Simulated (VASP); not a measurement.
# ErCuSi: phonons at the zone centre

ErCuSi, P-6m2 (no. 187), 3 atoms in the cell. PBEsol, zone-centre phonons; PAW potentials Er, Cu, Si (PBE set).

Geometry: relaxed with this functional.

## Input

INCAR:
```
ADDGRID = False
ALGO = Normal
EDIFF = 1E-7
ENCUT = 620
GGA = PS
IBRION = 6
ISIF = 2
ISMEAR = 1
ISPIN = 2
KPAR = 4
LASPH = True
LCHARG = False
LMAXMIX = 6
LORBIT = 11
LREAL = False
LWAVE = False
MAGMOM = 3 0.6 0
NELM = 120
NFREE = 2
NSW = 1
POTIM = 0.015
PREC = Accurate
SIGMA = 0.2
```

KPOINTS:
```
Automatic mesh
0
Gamma
  10 10 8
  0 0 0
```

POSCAR:
```
ErCuSi
1.0
    4.1398328293      0.0000000000      0.0000000000
   -2.0699164147      3.5852003976      0.0000000000
    0.0000000000      0.0000000000      3.5588437746
Er Cu Si
1 1 1
Direct
    0.6666666667      0.3333333333      0.0000000000
    0.0000000000      0.0000000000      0.5000000000
    0.3333333333      0.6666666667      0.5000000000
```

Commands:
```
cat potpaw_PBE.64/Er/POTCAR potpaw_PBE.64/Cu/POTCAR potpaw_PBE.64/Si/POTCAR > POTCAR
mpirun -np 4 vasp_std > vasp.out
```

## Result

- Highest optical mode (cm⁻¹): 324
- Lowest optical mode (cm⁻¹, negative if imaginary): 139

Optical modes at the zone centre:

| cm⁻¹ |
|---|
| 139.1 |
| 154.3 |
| 154.3 |
| 211.6 |
| 323.7 |
| 323.7 |

Limits: the cell was relaxed beforehand at a higher cutoff and on a dense mesh; whether these settings would do for relaxing it wasn't tried.

VASP 6.6.1 took 1568 s on 4 cores (Intel Xeon 6975P-C (Granite Rapids)), a shared host.
